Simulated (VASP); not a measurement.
```
CdS
1.0
    0.00000     2.93675     2.93675
    2.93675     0.00000     2.93675
    2.93675     2.93675     0.00000
Cd S
1 1
Direct
  0.00000   0.00000   0.00000
  0.25000   0.25000   0.25000
```

Method: r2SCAN meta-GGA, VASP's PBE PAW potentials (set 64) (plane waves; VASP). Settings: 480 eV cut-off, 10×10×10 Γ-centred mesh, Gaussian smearing of 0.050 eV, potentials Cd S.

Each row applies one change to this cell, which was relaxed at other settings and keeps the small stress of the first row; at a fixed cut-off the stress holds a Pulay part, so it need not integrate to ΔE exactly. Stress is in GPa, positive when the cell is compressed; gaps are those on the k-mesh, and 0.00 means metallic.

| change | ΔE (meV/atom) | σxx | σyy | σzz | largest shear component, with its sign (GPa) | gap (eV) |
|---|---|---|---|---|---|---|
| none | 0.0 | 0.41 | 0.41 | 0.41 | 0.00 | 1.54 |
| shear strain γ_xy = +0.5 % with the ions relaxed | 0.0 | 0.41 | 0.41 | 0.41 | -0.14 | 1.53 |
| shear strain γ_xy = -0.5 % with the ions relaxed | 0.0 | 0.41 | 0.41 | 0.41 | 0.14 | 1.53 |
| shear strain γ_xy = +1.0 % with the ions relaxed | 0.2 | 0.41 | 0.41 | 0.41 | -0.26 | 1.52 |
| shear strain γ_xy = -1.0 % with the ions relaxed | 0.2 | 0.41 | 0.41 | 0.41 | 0.26 | 1.52 |
| shear strain γ_xy = +1.5 % with the ions relaxed | 0.5 | 0.41 | 0.41 | 0.40 | -0.38 | 1.51 |
| shear strain γ_xy = -1.5 % with the ions relaxed | 0.5 | 0.41 | 0.41 | 0.40 | 0.38 | 1.51 |
| shear strain γ_xy = +2.0 % with the ions relaxed | 0.8 | 0.40 | 0.40 | 0.40 | -0.51 | 1.50 |
| shear strain γ_xy = -2.0 % with the ions relaxed | 0.8 | 0.40 | 0.40 | 0.40 | 0.51 | 1.50 |
| shear strain γ_xy = +2.5 % with the ions relaxed | 1.3 | 0.40 | 0.40 | 0.40 | -0.64 | 1.49 |
| shear strain γ_xy = -2.5 % with the ions relaxed | 1.3 | 0.40 | 0.40 | 0.40 | 0.64 | 1.49 |
| shear strain γ_xy = +3.0 % with the ions relaxed | 1.8 | 0.40 | 0.40 | 0.39 | -0.77 | 1.48 |
| shear strain γ_xy = -3.0 % with the ions relaxed | 1.8 | 0.40 | 0.40 | 0.39 | 0.77 | 1.48 |

Failed runs are left out, and for metals the shear rows, which the mesh's noise covers.

The compound is CdS in the zinc blende structure, a metastable form; wurtzite is the usual one.
